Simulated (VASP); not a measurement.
These are LDA (Ceperley-Alder, Perdew-Zunger), VASP's LDA PAW potentials (set 64) (plane waves; VASP) values and carry that method's errors.

VASP ran on this input.

### INCAR
```
EDIFF = 1E-6
PSTRESS = 450
LASPH = .True.   ! aspherical one-centre terms
PREC = Accurate
ISIF = 3
SIGMA = 0.05   ! width (eV)
IBRION = 2
SYSTEM = SrO
EDIFFG = -0.02   ! ionic stop
ISMEAR = 0
LCHARG = .False.
ENCUT = 620
ALGO = Normal   ! blocked Davidson
NELM = 100
LREAL = .False.   ! projection in real space or not
LMAXMIX = 4
LWAVE = .False.
NSW = 40   ! most ionic steps
```

**POSCAR**
```
SrO
1
    0.0000000000     2.3843872587     2.3843872587
    2.3843872587     0.0000000000     2.3843872587
    2.3843872587     2.3843872587     0.0000000000
Sr O
1 1
Direct
  0.0000000000   0.0000000000   0.0000000000
  0.5000000000   0.5000000000   0.5000000000
```

KPOINTS:
```
K-points
0
G
 10 10 10
```

POTCAR, in this order: Sr_sv O (LDA.64 set). Program: vasp_std.

Energy and stress use the plane-wave basis of the starting cell.

Q: Predict the energy per atom (σ→0), volume per atom, band gap (on the k-mesh).

A: 
| Item | Value |
|---|---|
| energy per atom (σ→0) | -6.293 eV/atom |
| band gap (on the k-mesh) | 2.25 eV |
| volume per atom | 12.79 Å^3/atom |

### OSZICAR
```
...
       N       E                     dE             d eps       ncg     rms          rms(c)
DAV:   1    -0.125870745124E+02    0.16156E-01   -0.12722E-02  1508   0.114E+00    0.365E-01
DAV:   2    -0.125866023521E+02    0.47216E-03   -0.14326E-03  1268   0.350E-01    0.942E-02
DAV:   3    -0.125865180261E+02    0.84326E-04   -0.26371E-04  1852   0.169E-01    0.105E-01
DAV:   4    -0.125865136456E+02    0.43806E-05   -0.57631E-05  1820   0.600E-02    0.684E-02
DAV:   5    -0.125865215635E+02   -0.79179E-05   -0.10057E-05  1736   0.229E-02    0.130E-02
DAV:   6    -0.125865224510E+02   -0.88751E-06   -0.19689E-06  1192   0.119E-02
   4 F= -.54032472E+01 E0= -.54032472E+01  d E =-.758380E-01
```

The compound is SrO in the rock salt structure. This run relaxes it under an external pressure of 45 GPa. At such pressures real SrO takes the CsCl structure, so these values are for a metastable phase. Symmetry was kept, so distortions that lower it aren't found.
